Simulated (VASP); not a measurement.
```xyz
10
Lattice="2.4732 1.4279 4.5006 -2.4732 1.4279 4.5006 0.0000 -2.8558 4.5006" Properties=species:S:1:pos:R:3 pbc="T T T"
V      0.0000     0.0000     4.7548
V      0.0000     0.0000     1.9961
V      0.0000     0.0000     8.7470
V      0.0000     0.0000    11.5057
O     -0.9591     1.4279     7.8760
O     -0.7571    -1.5446     7.8760
O      1.7162     0.1167     7.8760
O      0.9591    -1.4279     5.6257
O      0.7571     1.5446     5.6257
O     -1.7162    -0.1167     5.6257
```
Starting moments (μB, in the order of the record's atoms V V V V O O O O O O): 2.0 2.0 2.0 2.0 0.0 0.0 0.0 0.0 0.0 0.0.

All values below come from PBE GGA + U (Dudarev), VASP's PBE PAW potentials (set 64) (plane waves; VASP 6.6.1). Settings: 400 eV cut-off, 6×6×6 Γ-centred mesh, Fermi-Dirac smearing of 0.10 eV, potentials V_sv O, U − J: V 3.25 eV.

At this cut-off the stress carries a Pulay error, which pulls relaxed volumes low. The moments were started parallel, and other spin orders were not tried in this run.

Question: Give the stress tensor in GPa (positive for a compressed cell).

Answer: 
```
24.21   0.00   0.00
 0.00  24.21   0.00
 0.00   0.00  22.42
```
The pressure is its mean diagonal, 23.61 GPa.

The structure was generated: V2O3 was put into an ordered model structure, which need not be its known phase. The cell was not relaxed at this level. A gapless solution with U can be a metastable orbital state.
